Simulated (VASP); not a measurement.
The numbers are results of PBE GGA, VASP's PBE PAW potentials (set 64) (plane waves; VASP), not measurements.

A VASP calculation is set up with these files.

File POSCAR:
```
Nb
1
   -1.6905900000     1.6905900000     1.6905900000
    1.6905900000    -1.6905900000     1.6905900000
    1.6905900000     1.6905900000    -1.6905900000
Nb
1
Direct
  0.0000000000   0.0000000000   0.0000000000
```

INCAR:
```
# general
SYSTEM  =Nb
PREC    =Accurate
ENCUT   =300   # plane-wave cut-off (eV)
LREAL   =.FALSE.   # projection in real space or not
LASPH   =.TRUE.   # aspherical one-centre terms

# electronic loop
EDIFF   =1E-8   # SCF stop (eV)
NELM    =100   # most electronic steps
ALGO    =Normal   # blocked Davidson
LMAXMIX =4

# smearing
ISMEAR  =0   # Gaussian
SIGMA   =0.05   # width (eV)

# functional
GGA     =PE

# ions
IBRION  =8
NSW     =1
ISIF    =2   # forces and stress, cell fixed

# output
LWAVE   =.FALSE.
LCHARG  =.FALSE.

# other
LEPSILON=.FALSE.
```

**KPOINTS**
```
Automatic
0
gamma
 11 11 11
0 0 0
```

POTCAR, in this order: Nb_sv (PBE.64 set). Program: vasp_std.

Output of the run:

### OUTCAR
```
 ion  position               nearest neighbor table
   1  0.000  0.000  0.000-
  LATTYP: Found a body centered cubic cell.
 ALAT       =     3.3811800000
 Subroutine PRICEL returns:
 Original cell was already a primitive cell.
 Subroutine GETGRP returns: Found 48 space group operations
The static configuration has the point symmetry O_h .
The dynamic configuration has the point symmetry O_h .
 Subroutine INISYM returns: Found 48 space group operations
 Subroutine IBZKPT returns following result:
 Found     56 irreducible k-points:

 Following reciprocal coordinates:
            Coordinates               Weight
  0.000000  0.000000  0.000000      1.000000
  0.090909  0.000000  0.000000     12.000000
  0.181818  0.000000  0.000000     12.000000
  0.272727  0.000000  0.000000     12.000000
  0.363636  0.000000  0.000000     12.000000
  0.454545  0.000000  0.000000     12.000000
  0.090909  0.090909  0.000000     24.000000
  0.181818  0.090909  0.000000     48.000000
  0.272727  0.090909  0.000000     48.000000
  0.363636  0.090909  0.000000     48.000000
  0.454545  0.090909  0.000000     24.000000
  0.181818  0.181818  0.000000     24.000000
  0.272727  0.181818  0.000000     48.000000
  0.363636  0.181818  0.000000     48.000000
  0.272727  0.272727  0.000000     24.000000
  0.363636  0.272727 -0.000000     24.000000
  0.090909  0.090909  0.090909      8.000000
  0.181818  0.090909  0.090909     24.000000
  0.272727  0.090909  0.090909     24.000000
  0.363636  0.090909  0.090909     24.000000
 -0.090909  0.090909  0.090909      6.000000
  0.181818  0.181818  0.090909     24.000000
  0.272727  0.181818  0.090909     48.000000
  0.363636  0.181818  0.090909     24.000000
 -0.181818  0.181818  0.090909     24.000000
...
```

OSZICAR:
```
       N       E                     dE             d eps       ncg     rms          rms(c)
DAV:   1     0.693859471220E+02    0.69386E+02   -0.56767E+03  1144   0.865E+02
DAV:   2    -0.749785253328E+01   -0.76884E+02   -0.74942E+02  1296   0.321E+02
DAV:   3    -0.105445496762E+02   -0.30467E+01   -0.29012E+01  1710   0.513E+01
DAV:   4    -0.106667508650E+02   -0.12220E+00   -0.12192E+00  1396   0.914E+00
DAV:   5    -0.106720885210E+02   -0.53377E-02   -0.53236E-02  1788   0.154E+00    0.686E+00
DAV:   6    -0.102219219316E+02    0.45017E+00   -0.85879E-01  1708   0.112E+01    0.238E+00
DAV:   7    -0.101611437212E+02    0.60778E-01   -0.25719E-01  1728   0.589E+00    0.939E-01
DAV:   8    -0.101628548084E+02   -0.17111E-02   -0.82026E-03  1290   0.137E+00    0.120E-01
DAV:   9    -0.101627452837E+02    0.10952E-03   -0.93799E-04  1712   0.379E-01    0.200E-02
DAV:  10    -0.101627425251E+02    0.27586E-05   -0.23106E-05  1398   0.592E-02    0.130E-02
DAV:  11    -0.101627412494E+02    0.12757E-05   -0.28247E-06  1308   0.177E-02    0.114E-03
DAV:  12    -0.101627415239E+02   -0.27455E-06   -0.93966E-08  1278   0.356E-03    0.277E-04
DAV:  13    -0.101627416585E+02   -0.13457E-06   -0.71521E-09   772   0.885E-04    0.876E-05
DAV:  14    -0.101627416704E+02   -0.11908E-07   -0.14774E-09   662   0.577E-04    0.112E-04
DAV:  15    -0.101627416698E+02    0.57980E-09   -0.27613E-10   652   0.197E-04
   1 F= -.10162742E+02 E0= -.10161591E+02  d E =-.230184E-02
 Linear response reoptimize wavefunctions
DAV:   1    -0.101627416710E+02   -0.12053E-08   -0.15236E-10   726   0.114E-04
DAV:   2    -0.101627416710E+02   -0.26148E-10   -0.43707E-11   630   0.712E-05
 Linear response DOF=           1
 Linear response progress:
  Degree of freedom:   1/  1
       N       E                     dE             d eps       ncg     rms          rms(c)
RMM:   1    -0.523910108263E+00   -0.52391E+00    0.59862E+00  2692   0.303E+01
RMM:   2    -0.430408674122E+00    0.93501E-01   -0.44760E-01  3719   0.583E+00    0.239E-01
RMM:   3    -0.429701887724E+00    0.70679E-03   -0.26878E-02  4785   0.142E+00    0.124E-01
RMM:   4    -0.429555452578E+00    0.14644E-03   -0.82899E-03  6147   0.605E-01    0.313E-02
RMM:   5    -0.429689555184E+00   -0.13410E-03   -0.69671E-04  5675   0.183E-01    0.189E-02
RMM:   6    -0.429552607749E+00    0.13695E-03   -0.27222E-04  5810   0.106E-01    0.533E-03
RMM:   7    -0.429516691710E+00    0.35916E-04   -0.94518E-05  6269   0.475E-02    0.369E-03
RMM:   8    -0.429489028147E+00    0.27664E-04   -0.37506E-05  5578   0.260E-02    0.163E-03
RMM:   9    -0.429493567870E+00   -0.45397E-05   -0.17171E-05  6296   0.137E-02    0.374E-04
RMM:  10    -0.429496471915E+00   -0.29040E-05   -0.84068E-06  6204   0.782E-03    0.530E-04
RMM:  11    -0.429498490679E+00   -0.20188E-05   -0.37547E-06  6275   0.494E-03    0.165E-04
RMM:  12    -0.429499867122E+00   -0.13764E-05   -0.33454E-06  6186   0.340E-03    0.133E-04
RMM:  13    -0.429500683621E+00   -0.81650E-06   -0.19355E-06  6140   0.251E-03    0.101E-04
RMM:  14    -0.429501553840E+00   -0.87022E-06   -0.16371E-06  6042   0.195E-03    0.102E-04
RMM:  15    -0.429502309798E+00   -0.75596E-06   -0.10351E-06  5911   0.156E-03    0.955E-05
RMM:  16    -0.429504762408E+00   -0.24526E-05   -0.85335E-07  5057   0.145E-03    0.275E-05
RMM:  17    -0.429505097951E+00   -0.33554E-06   -0.58575E-07  6100   0.107E-03    0.271E-05
RMM:  18    -0.429504477268E+00    0.62068E-06   -0.54497E-07  5124   0.923E-04    0.264E-05
RMM:  19    -0.429504486771E+00   -0.95036E-08   -0.39892E-07  6248   0.778E-04    0.289E-05
 Linear response finished
```

**OUTCAR**
```
------------------------ aborting loop because EDIFF is reached ----------------------------------------

   1 f  =    0.236935 THz     1.488707 2PiTHz    7.903305 cm-1     0.979884 meV
             X         Y         Z           dx          dy          dz
      0.000000  0.000000  0.000000     1.000000    0.000000    0.000000

   2 f  =    0.236935 THz     1.488707 2PiTHz    7.903305 cm-1     0.979884 meV
             X         Y         Z           dx          dy          dz
      0.000000  0.000000  0.000000     0.000000    1.000000    0.000000

   3 f  =    0.236935 THz     1.488707 2PiTHz    7.903305 cm-1     0.979884 meV
             X         Y         Z           dx          dy          dz
      0.000000  0.000000  0.000000     0.000000    0.000000    1.000000

 ELASTIC MODULI CONTR FROM IONIC RELAXATION (kBar)
 Direction    XX          YY          ZZ          XY          YZ          ZX
 --------------------------------------------------------------------------------
 XX           0.0000      0.0000      0.0000      0.0000      0.0000      0.0000
 YY           0.0000      0.0000      0.0000      0.0000      0.0000      0.0000
 ZZ           0.0000      0.0000      0.0000      0.0000      0.0000      0.0000
 XY           0.0000      0.0000      0.0000      0.0000      0.0000      0.0000
 YZ           0.0000      0.0000      0.0000      0.0000      0.0000      0.0000
 ZX           0.0000      0.0000      0.0000      0.0000      0.0000      0.0000
 --------------------------------------------------------------------------------
```
(Selected blocks of OUTCAR.)

At this cut-off the stress carries a Pulay error, which pulls relaxed volumes low.

The structure is a typed Nb crystal (Im-3m). The cell was not relaxed at this level and is stretched past its equilibrium volume. With one atom in the cell, all three modes at Γ are acoustic and should be exactly zero: the 7.9 cm-1 printed is numerical residue, not a vibration of Nb. The run is one of a series of settings (EDIFF = 1E-8, IBRION = 8, LEPSILON = .FALSE., NSW = 1 against the base run), some of them coarse on purpose.
